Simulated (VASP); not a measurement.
VASP runs on Os (hcp) share one base input (PBE GGA, plane waves, VASP's PBE PAW potentials (set 64)) and change the settings named in each case.

**INCAR**
```
ALGO = Normal
EDIFF = 1E-6
ENCUT = 400
GGA = PE
ISIF = 2
ISMEAR = 1
LASPH = .True.
LCHARG = .False.
LMAXMIX = 6
LREAL = .False.
LWAVE = .False.
NELM = 100
PREC = Accurate
SIGMA = 0.1
SYSTEM = Os
```

### KPOINTS
```
Automatic mesh
0
Gamma
13 13 8
0 0 0
```

POSCAR:
```
Os
1
    1.3986720000    -2.4141040000     0.0000000000
    1.3986720000     2.4141040000     0.0000000000
    0.0000000000     0.0000000000     4.4081610000
Os
2
Direct
  0.3333330000   0.6666670000   0.2500000000
  0.6954270000   0.3620930000   0.7500000000
```

POTCAR, in this order: Os (PBE.64 set). Program: vasp_std.

```tsv
change	E(σ→0) (eV/atom)	pressure (GPa)	largest force (eV/Å)	−TS (eV)	electronic steps
base run	-11.2070	-15.14	0.611	0.0008	13
NBANDS = 9	[?]	[?]	[?]	[?]	60
NBANDS = 10	-11.2070	-15.14	0.611	0.0008	13
NBANDS = 16	-11.2070	-15.14	0.611	0.0008	13
NBANDS = 24	-11.2070	-15.14	0.611	0.0008	13
```

**Question.** Complete the blanks.

**Answer.** 
- NBANDS = 9, E(σ→0) (eV/atom): -11.1010
- NBANDS = 9, pressure (GPa): -13.51
- NBANDS = 9, largest force (eV/Å): 0.290
- NBANDS = 9, −TS (eV): -0.0001

Nine bands are too few for this metal: states that should be occupied at some k-points are missing, so these values are artefacts of the band count, not properties of Os. From 10 bands on, the results agree with the base run.

Unless said otherwise, spin-orbit coupling is left out, though it shifts the bands of the heavy elements here.

Left out are runs that ran out of time, are held back, or changed the cell or the kind of run, fixed moments of cells without a moment, rows past the twelfth, gaps on odd meshes, pressures of charged cells and columns that move by less than the noise.

The compound is Os in the hcp structure. The cell was not relaxed at this level, it is distorted from the ideal structure.
